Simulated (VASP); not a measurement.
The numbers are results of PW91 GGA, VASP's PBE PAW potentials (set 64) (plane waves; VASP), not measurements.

The input files of a VASP run:

### KPOINTS
```
kpoints
0
gamma
6 6 6
0 0 0
```

### INCAR
```
SYSTEM=Li2Se
PREC=Accurate; ENCUT=520; LREAL=.FALSE.
LASPH=.TRUE.
EDIFF=1E-7; NELM=100; ALGO=Normal
LMAXMIX=4
ISMEAR=0; SIGMA=0.05
GGA=91
ISIF=2
LWAVE=.FALSE.; LCHARG=.FALSE.
```

**POSCAR**
```
Li2Se
1
    0.0000000000     2.9726427782     2.9726427782
    2.9726427782     0.0000000000     2.9726427782
    2.9726427782     2.9726427782     0.0000000000
Li Se
2 1
Direct
  0.2500000000   0.2500000000   0.2500000000
  0.7500000000   0.7500000000   0.7500000000
  0.0000000000   1.0000000000   0.0000000000
```

POTCAR, in this order: Li_sv Se (PBE.64 set). Program: vasp_std.

Output of the run:

File OUTCAR:
```
 ion  position               nearest neighbor table
   1  0.250  0.250  0.250-   3 2.57   3 2.57   3 2.57   3 2.57
   2  0.750  0.750  0.750-   3 2.57   3 2.57   3 2.57   3 2.57
   3  0.000  0.000  0.000-   2 2.57   2 2.57   2 2.57   1 2.57   2 2.57   1 2.57   1 2.57   1 2.57
  LATTYP: Found a face centered cubic cell.
 ALAT       =     5.9452855564
 Subroutine PRICEL returns:
 Original cell was already a primitive cell.
 Subroutine GETGRP returns: Found 48 space group operations
The static configuration has the point symmetry O_h .
The dynamic configuration has the point symmetry O_h .
 Subroutine INISYM returns: Found 48 space group operations
 Subroutine IBZKPT returns following result:
 Found     16 irreducible k-points:

 Following reciprocal coordinates:
            Coordinates               Weight
  0.000000  0.000000  0.000000      1.000000
  0.166667  0.000000  0.000000      8.000000
  0.333333  0.000000  0.000000      8.000000
  0.500000  0.000000  0.000000      4.000000
  0.166667  0.166667  0.000000      6.000000
  0.333333  0.166667  0.000000     24.000000
  0.500000  0.166667  0.000000     24.000000
 -0.333333  0.166667  0.000000     24.000000
...
```

OSZICAR:
```
       N       E                     dE             d eps       ncg     rms          rms(c)
DAV:   1     0.366332530296E+02    0.36633E+02   -0.58806E+03   320   0.117E+03
DAV:   2    -0.571058058879E+01   -0.42344E+02   -0.40660E+02   410   0.188E+02
DAV:   3    -0.111858407528E+02   -0.54753E+01   -0.54579E+01   562   0.533E+01
DAV:   4    -0.113964281040E+02   -0.21059E+00   -0.21047E+00   464   0.118E+01
DAV:   5    -0.114001941447E+02   -0.37660E-02   -0.37658E-02   478   0.151E+00    0.280E+00
DAV:   6    -0.112086904760E+02    0.19150E+00   -0.33953E-01   350   0.254E+00    0.176E+00
DAV:   7    -0.111900398513E+02    0.18651E-01   -0.16095E-01   446   0.194E+00    0.749E-01
DAV:   8    -0.111961016901E+02   -0.60618E-02   -0.19596E-02   404   0.961E-01    0.215E-01
DAV:   9    -0.111960778774E+02    0.23813E-04   -0.11830E-03   424   0.188E-01    0.100E-01
DAV:  10    -0.111963389104E+02   -0.26103E-03   -0.42447E-04   346   0.138E-01    0.353E-02
DAV:  11    -0.111963424124E+02   -0.35021E-05   -0.15826E-05   436   0.348E-02    0.108E-02
DAV:  12    -0.111963462757E+02   -0.38633E-05   -0.60173E-06   346   0.167E-02    0.285E-03
DAV:  13    -0.111963461139E+02    0.16185E-06   -0.20101E-07   456   0.442E-03    0.119E-03
DAV:  14    -0.111963460087E+02    0.10522E-06   -0.37592E-08   254   0.154E-03    0.407E-04
DAV:  15    -0.111963460382E+02   -0.29567E-07   -0.72168E-09   184   0.725E-04
   1 F= -.11196346E+02 E0= -.11196346E+02  d E =-.297992E-23
```

### OUTCAR
```
------------------------ aborting loop because EDIFF is reached ----------------------------------------
  FORCE on cell =-STRESS in cart. coord.  units (eV):
  Direction    XX          YY          ZZ          XY          YZ          ZX
  --------------------------------------------------------------------------------------
  Total        0.3871565      0.3871565      0.3871565     -0.0000000     -0.0000000     -0.0000000
  in kB       11.8069824     11.8069824     11.8069824     -0.0000000     -0.0000000     -0.0000000
  external PRESSURE =      11.8069824 kB  Pullay stress =       0.0000000 kB
  volume of cell :       52.54
      direct lattice vectors                 reciprocal lattice vectors
     0.000000000  2.972642778  2.972642778    -0.168200499  0.168200499  0.168200499
     2.972642778  0.000000000  2.972642778     0.168200499 -0.168200499  0.168200499
     2.972642778  2.972642778  0.000000000     0.168200499  0.168200499 -0.168200499
 POSITION                                       TOTAL-FORCE (eV/Angst)
 -----------------------------------------------------------------------------------
      1.48632      1.48632      1.48632         0.000000     -0.000000      0.000000
      4.45896      4.45896      4.45896         0.000000     -0.000000     -0.000000
      0.00000      0.00000      0.00000        -0.000000      0.000000      0.000000
 -----------------------------------------------------------------------------------
    total drift:                                0.000000     -0.000000      0.000000
  FREE ENERGIE OF THE ION-ELECTRON SYSTEM (eV)
  ---------------------------------------------------
  free  energy   TOTEN  =       -11.1963460382 eV

  energy  without entropy=      -11.1963460382  energy(sigma->0) =      -11.19634604
```
(Selected blocks of OUTCAR.)

The compound is Li2Se in the antifluorite structure. This cell is one point of a volume scan, at 0.97 of the reference volume.
